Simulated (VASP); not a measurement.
Output of a VASP run:

OSZICAR:
```
       N       E                     dE             d eps       ncg     rms          rms(c)
DAV:   1    -0.938445467716E+02   -0.93845E+02   -0.39342E-06  2566   0.123E-02    0.357E-03
DAV:   2    -0.938445468349E+02   -0.63264E-07   -0.33632E-06  2220   0.120E-02    0.400E-03
DAV:   3    -0.938445465438E+02    0.29105E-06   -0.11151E-06  1876   0.632E-03    0.709E-04
DAV:   4    -0.938445465651E+02   -0.21320E-07   -0.29256E-07  1788   0.314E-03
   1 F= -.93844547E+02 E0= -.93847953E+02  d E =0.102184E-01
```

**OUTCAR**
```
------------------------ aborting loop because EDIFF is reached ----------------------------------------
  FORCE on cell =-STRESS in cart. coord.  units (eV):
  Direction    XX          YY          ZZ          XY          YZ          ZX
  --------------------------------------------------------------------------------------
  Total       -7.7654255      0.8715436     -1.8786435     -0.0000000      0.0000000      0.0000000
  in kB      -19.1914449      2.1539298     -4.6428730     -0.0000000      0.0000000      0.0000000
  external PRESSURE =      -7.2267960 kB  Pullay stress =       0.0000000 kB
  volume of cell :      648.29
      direct lattice vectors                 reciprocal lattice vectors
     3.447658834  0.000000000  0.000000000     0.290051901  0.000000000  0.000000000
     0.000000000  7.188943227  0.000000000     0.000000000  0.139102503  0.000000000
     0.000000000  0.000000000 26.156451746     0.000000000  0.000000000  0.038231485
 POSITION                                       TOTAL-FORCE (eV/Angst)
 -----------------------------------------------------------------------------------
      0.00000      3.59447      8.12802         0.000000      0.000000      0.008946
      0.00000      0.00000     11.69054         0.000000      0.000000     -0.015252
      1.72383      5.85792      9.25128         0.000000      0.005148     -0.000885
      1.72383      1.33102      9.25128         0.000000     -0.005148     -0.000885
      0.00000      3.59447     10.88368         0.000000      0.000000      0.000206
      0.00000      3.59447     15.27277         0.000000      0.000000     -0.000206
      1.72383      2.17832     13.07823         0.000000      0.001258     -0.000000
      1.72383      5.01062     13.07823         0.000000     -0.001258     -0.000000
      0.00000      0.00000     14.46592        -0.000000      0.000000      0.015252
      1.72383      5.85792     16.90517         0.000000      0.005148      0.000885
      1.72383      1.33102     16.90517         0.000000     -0.005148      0.000885
      0.00000      3.59447     18.02843        -0.000000      0.000000     -0.008946
      0.00000      0.00000      9.54430         0.000000      0.000000      0.002765
      1.72383      3.59447      9.39251         0.000000      0.000000     -0.022066
      0.00000      3.59447     13.07823         0.000000      0.000000     -0.000000
      1.72383      0.00000     13.07823         0.000000      0.000000     -0.000000
      0.00000      0.00000     16.61215         0.000000      0.000000     -0.002765
      1.72383      3.59447     16.76394         0.000000      0.000000      0.022066
 -----------------------------------------------------------------------------------
    total drift:                                0.000000      0.000000      0.000000
  FREE ENERGIE OF THE ION-ELECTRON SYSTEM (eV)
  ---------------------------------------------------
  free  energy   TOTEN  =       -93.8445465651 eV

  energy  without entropy=      -93.8547649621  energy(sigma->0) =      -93.84795270

 total charge

# of ion       s       p       d       tot
------------------------------------------
    1        1.604   3.286   0.000   4.890
    2        1.587   3.392   0.000   4.979
    3        1.598   3.340   0.000   4.938
    4        1.598   3.340   0.000   4.938
    5        1.592   3.340   0.000   4.932
    6        1.592   3.340   0.000   4.932
    7        1.589   3.370   0.000   4.958
    8        1.589   3.370   0.000   4.958
    9        1.587   3.392   0.000   4.979
   10        1.598   3.340   0.000   4.938
   11        1.598   3.340   0.000   4.938
   12        1.604   3.286   0.000   4.890
   13        1.109   0.728   9.975  11.812
   14        1.081   0.733   9.992  11.805
   15        1.065   0.724  10.001  11.790
   16        1.050   0.742  10.013  11.805
   17        1.109   0.728   9.975  11.812
   18        1.081   0.733   9.992  11.805
--------------------------------------------------
tot         25.629  44.524  59.947 130.100
```
(Selected blocks of OUTCAR.)

POSCAR:
```
PbO2(110) slab
1
    3.4476588339     0.0000000000     0.0000000000
    0.0000000000     7.1889432270     0.0000000000
    0.0000000000     0.0000000000    26.1564517460
O Pb
12 6
Direct
  1.0000000000   0.5000000000   0.3107463435
  0.0000000000   0.0000000000   0.4469465220
  0.5000000000   0.8148519500   0.3536903299
  0.5000000000   0.1851480500   0.3536903299
  0.0000000000   0.5000000000   0.4160993545
  0.0000000000   0.5000000000   0.5839006455
  0.5000000000   0.3030101733   0.5000000000
  0.5000000000   0.6969898267   0.5000000000
  0.0000000000   0.0000000000   0.5530534780
  0.5000000000   0.8148519500   0.6463096701
  0.5000000000   0.1851480500   0.6463096701
  0.0000000000   0.5000000000   0.6892536565
  0.0000000000   0.0000000000   0.3648928853
  0.5000000000   0.5000000000   0.3590894989
  0.0000000000   0.5000000000   0.5000000000
  0.5000000000   0.0000000000   0.5000000000
  0.0000000000   0.0000000000   0.6351071147
  0.5000000000   0.5000000000   0.6409105011
```

Problem. Write an INCAR and KPOINTS that could have produced this output.

Solution. Several could match; the one computed here: the input of the run itself, PBE GGA, plane waves, VASP's PBE PAW potentials (set 64).

**KPOINTS**
```
Automatic
0
G
  8 4 1
```

INCAR:
```
SYSTEM = PbO2(110) slab
PREC = Normal
ENCUT = 450
EDIFF = 1E-6
NELM = 100
ALGO = Normal
LREAL = Auto
LASPH = .TRUE.
ISMEAR = 1
SIGMA = 0.1
GGA = PE
LMAXMIX = 4
LWAVE = .FALSE.
LCHARG = .FALSE.
NELMIN = 4
LDIPOL = .TRUE.
IDIPOL = 3
DIPOL = 0.5 0.5 0.5
LVHAR = .TRUE.
LORBIT = 11
```

POTCAR, in this order: O Pb_d (PBE.64 set). Program: vasp_std. Read from the step before: WAVECAR.

At this cut-off the stress carries a Pulay error, which pulls relaxed volumes low.

The cell is a thin slab with vacuum, built from PbO2 (rutile): (110) face.
